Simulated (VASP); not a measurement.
Here is the system:

```
CELL_PARAMETERS angstrom
      1.60959    -2.76001     0.00000
      1.60959     2.76001     0.00000
      0.00000     0.00000     5.24150
ATOMIC_POSITIONS crystal
  Ga 0.66667 0.33333 0.50005
  Ga 0.33333 0.66667 0.00005
  N  0.66667 0.33333 0.87695
  N  0.33333 0.66667 0.37695
```

Computed with PBE GGA, VASP's PBE PAW potentials (set 64) (plane waves; VASP). Settings: 600 eV cut-off, 10×10×6 Γ-centred mesh, Gaussian smearing of 0.050 eV, potentials Ga_d N.

Q: Give the stress tensor in GPa (positive for a compressed cell).

A: 
```
0.79  0.00  0.00
0.00  3.75  0.00
0.00  0.00  0.60
```
The pressure is its mean diagonal, 1.71 GPa.

The compound is GaN in the wurtzite structure. This cell was strained or had an atom moved on purpose.
